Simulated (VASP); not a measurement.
Method: LDA (Ceperley-Alder, Perdew-Zunger), VASP's LDA PAW potentials (set 64) (plane waves; VASP).

VASP ran on this input.

INCAR:
```
ALGO = Normal
EDIFF = 1E-7
ENCUT = 400
ISIF = 2
ISMEAR = -5
LASPH = T
LCHARG = T
LEFG = T
LMAXMIX = 4
LORBIT = 11
LREAL = F
LWAVE = F
NEDOS = 601
NELM = 100
PREC = Accurate
SYSTEM = Cu2Se
```

POSCAR:
```
Cu2Se
1
    0.0000000000     2.8268027184     2.8268027184
    2.8268027184     0.0000000000     2.8268027184
    2.8268027184     2.8268027184     0.0000000000
Cu Se
2 1
Direct
  0.7500000000   0.7500000000   0.7500000000
  0.2500000000   0.2500000000   0.2500000000
  0.0000000000   0.0000000000   0.0000000000
```

KPOINTS:
```
Automatic mesh
0
Gamma
11 11 11
0 0 0
```

POTCAR, in this order: Cu Se (LDA.64 set). Program: vasp_std.

The resulting files:

**OUTCAR**
```
 ion  position               nearest neighbor table
   1  0.750  0.750  0.750-   3 2.45   3 2.45   3 2.45   3 2.45
   2  0.250  0.250  0.250-   3 2.45   3 2.45   3 2.45   3 2.45
   3  0.000  0.000  0.000-   1 2.45   1 2.45   1 2.45   1 2.45   2 2.45   2 2.45   2 2.45   2 2.45
  LATTYP: Found a face centered cubic cell.
 ALAT       =     5.6536054368
 Subroutine PRICEL returns:
 Original cell was already a primitive cell.
 Subroutine GETGRP returns: Found 48 space group operations
The static configuration has the point symmetry O_h .
The dynamic configuration has the point symmetry O_h .
 Subroutine INISYM returns: Found 48 space group operations
 Subroutine IBZKPT returns following result:
 Found     56 irreducible k-points:

 Following reciprocal coordinates:
            Coordinates               Weight
  0.000000  0.000000  0.000000      1.000000
  0.090909  0.000000  0.000000      8.000000
  0.181818  0.000000  0.000000      8.000000
  0.272727  0.000000  0.000000      8.000000
  0.363636  0.000000  0.000000      8.000000
  0.454545  0.000000  0.000000      8.000000
  0.090909  0.090909  0.000000      6.000000
  0.181818  0.090909  0.000000     24.000000
  0.272727  0.090909  0.000000     24.000000
  0.363636  0.090909  0.000000     24.000000
  0.454545  0.090909  0.000000     24.000000
 -0.454545  0.090909  0.000000     24.000000
 -0.363636  0.090909  0.000000     24.000000
 -0.272727  0.090909  0.000000     24.000000
 -0.181818  0.090909  0.000000     24.000000
 -0.090909  0.090909  0.000000     12.000000
  0.181818  0.181818  0.000000      6.000000
  0.272727  0.181818  0.000000     24.000000
  0.363636  0.181818  0.000000     24.000000
  0.454545  0.181818  0.000000     24.000000
 -0.454545  0.181818  0.000000     24.000000
 -0.363636  0.181818  0.000000     24.000000
 -0.272727  0.181818  0.000000     24.000000
 -0.181818  0.181818  0.000000     12.000000
  0.272727  0.272727  0.000000      6.000000
  0.363636  0.272727  0.000000     24.000000
  0.454545  0.272727  0.000000     24.000000
 -0.454545  0.272727  0.000000     24.000000
 -0.363636  0.272727  0.000000     24.000000
 -0.272727  0.272727  0.000000     12.000000
  0.363636  0.363636  0.000000      6.000000
  0.454545  0.363636  0.000000     24.000000
 -0.454545  0.363636  0.000000     24.000000
 -0.363636  0.363636  0.000000     12.000000
  0.454545  0.454545  0.000000      6.000000
 -0.454545  0.454545  0.000000     12.000000
  0.272727  0.181818  0.090909     24.000000
  0.363636  0.181818  0.090909     48.000000
  0.454545  0.181818  0.090909     48.000000
 -0.454545  0.181818  0.090909     48.000000
   k-points           NKPTS =     56   k-points in BZ     NKDIM =     56   number of bands    NBANDS=     18
   number of dos      NEDOS =    601   number of ions     NIONS =      3
   total plane-waves  NPLWV =  21952
   dimension x,y,z NGX =    28 NGY =   28 NGZ =   28
   dimension x,y,z NGXF=    56 NGYF=   56 NGZF=   56
   ions per type =               2   1
   PREC   = accura    normal or accurate (medium, high low for compatibility)
   ISTART =      0    job   : 0-new  1-cont  2-samecut
   ICHARG =      2    charge: 1-file 2-atom 10-const
   ISPIN  =      1    spin polarized calculation?
   LNONCOLLINEAR =      F non collinear calculations
   LSORBIT =      F    spin-orbit coupling
   INIWAV =      1    electr: 0-lowe 1-rand  2-diag
   ENCUT  =  400.0 eV  29.40 Ry    5.42 a.u.   6.52  6.52  6.52*2*pi/ulx,y,z
   NELM   =    100;   NELMIN=  2; NELMDL= -5     # of ELM steps
   EDIFF  = 0.1E-06   stopping-criterion for ELM
   LREAL  =      F    real-space projection
   NLSPLINE    = F    spline interpolate recip. space projectors
...
```

**OSZICAR**
```
       N       E                     dE             d eps       ncg     rms          rms(c)
DAV:   1     0.167783135470E+03    0.16778E+03   -0.11146E+04  2016   0.190E+03
DAV:   2    -0.508528662932E+01   -0.17287E+03   -0.16831E+03  2016   0.332E+02
DAV:   3    -0.144653535020E+02   -0.93801E+01   -0.91664E+01  2676   0.101E+02
DAV:   4    -0.147197923437E+02   -0.25444E+00   -0.25236E+00  2814   0.145E+01
DAV:   5    -0.147230332923E+02   -0.32409E-02   -0.32302E-02  2540   0.142E+00    0.103E+01
DAV:   6    -0.143711344337E+02    0.35190E+00   -0.20373E+01  2236   0.109E+02    0.648E+00
DAV:   7    -0.135193625269E+02    0.85177E+00   -0.43415E+00  2230   0.594E+01    0.189E+00
DAV:   8    -0.135156798288E+02    0.36827E-02   -0.21445E-01  3096   0.852E+00    0.101E+00
DAV:   9    -0.135026775606E+02    0.13002E-01   -0.44048E-02  2416   0.542E+00    0.901E-02
DAV:  10    -0.135027555459E+02   -0.77985E-04   -0.22076E-03  2700   0.386E-01    0.620E-02
DAV:  11    -0.135027708138E+02   -0.15268E-04   -0.18535E-04  2606   0.298E-01    0.316E-02
DAV:  12    -0.135027523491E+02    0.18465E-04   -0.57763E-05  2206   0.202E-01    0.129E-02
DAV:  13    -0.135027515326E+02    0.81649E-06   -0.81317E-06  3172   0.514E-02    0.314E-03
DAV:  14    -0.135027515918E+02   -0.59219E-07   -0.56523E-07  2502   0.127E-02
   1 F= -.13502752E+02 E0= -.13502752E+02  d E =0.000000E+00
```

OUTCAR:
```
------------------------ aborting loop because EDIFF is reached ----------------------------------------
  FORCE on cell =-STRESS in cart. coord.  units (eV):
  Direction    XX          YY          ZZ          XY          YZ          ZX
  --------------------------------------------------------------------------------------
  Total       -0.0460044     -0.0460044     -0.0460044      0.0000000      0.0000000     -0.0000000
  in kB       -1.6315235     -1.6315235     -1.6315235      0.0000000      0.0000000     -0.0000000
  external PRESSURE =      -1.6315235 kB  Pullay stress =       0.0000000 kB
  volume of cell :       45.18
      direct lattice vectors                 reciprocal lattice vectors
     0.000000000  2.826802718  2.826802718    -0.176878279  0.176878279  0.176878279
     2.826802718  0.000000000  2.826802718     0.176878279 -0.176878279  0.176878279
     2.826802718  2.826802718  0.000000000     0.176878279  0.176878279 -0.176878279
  FREE ENERGIE OF THE ION-ELECTRON SYSTEM (eV)
  ---------------------------------------------------
  free  energy   TOTEN  =       -13.5027515918 eV

  energy  without entropy=      -13.5027515918  energy(sigma->0) =      -13.50275159

 total charge

# of ion       s       p       d       tot
------------------------------------------
    1        0.370   0.341   9.302  10.013
    2        0.370   0.341   9.302  10.013
    3        1.431   2.384   0.108   3.923
--------------------------------------------------
tot          2.170   3.066  18.713  23.949
```
(Selected blocks of OUTCAR.)

**OUTCAR**
```
 val. band max:        7.1943183441   @ k =   0.0000   0.0000   0.0000

 cond. band min:       7.1943183594   @ k =   0.0000   0.0000   0.0000


 Fermi energy:         7.1941102332

 k-point     1 :       0.0000    0.0000    0.0000
  band No.  band energies     occupation
      1      -8.7304      2.00000
      2       1.2917      2.00000
      3       1.2917      2.00000
      4       1.2917      2.00000
      5       3.0121      2.00000
      6       3.0121      2.00000
      7       4.3656      2.00000
      8       4.3656      2.00000
      9       4.3656      2.00000
     10       4.8032      2.00000
     11       4.8032      2.00000
     12       6.0565      2.00000
     13       7.1943      2.00000
     14       7.1943      2.00000
     15       7.1943      0.00000
     16      10.0943      0.00000
     17      10.0943      0.00000
     18      10.0943      0.00000

 k-point     2 :       0.0909    0.0000    0.0000
  band No.  band energies     occupation
      1      -8.6705      2.00000
      2       1.1174      2.00000
      3       1.3096      2.00000
      4       1.3096      2.00000
      5       3.0384      2.00000
      6       3.0384      2.00000
      7       4.3232      2.00000
      8       4.3405      2.00000
      9       4.3405      2.00000
     10       4.7479      2.00000
     11       4.7479      2.00000
     12       5.8730      2.00000
     13       7.0771      2.00000
     14       7.0771      2.00000
     15       7.2636      0.00000
     16      10.0982      0.00000
     17      10.3350      0.00000
     18      10.3350      0.00000

 k-point     3 :       0.1818    0.0000    0.0000
  band No.  band energies     occupation
      1      -8.5023      2.00000
      2       0.6672      2.00000
      3       1.3587      2.00000
      4       1.3587      2.00000
      5       3.1168      2.00000
      6       3.1168      2.00000
      7       4.2058      2.00000
      8       4.2633      2.00000
      9       4.2633      2.00000
...
```

For a metal the tetrahedron method with Blöchl corrections gives inexact stress and forces.

The structure comes from a computed database's Cu2Se entry (Fm-3m); how it stands against other phases isn't given here. It was relaxed first, which changed the volume by -7 %.
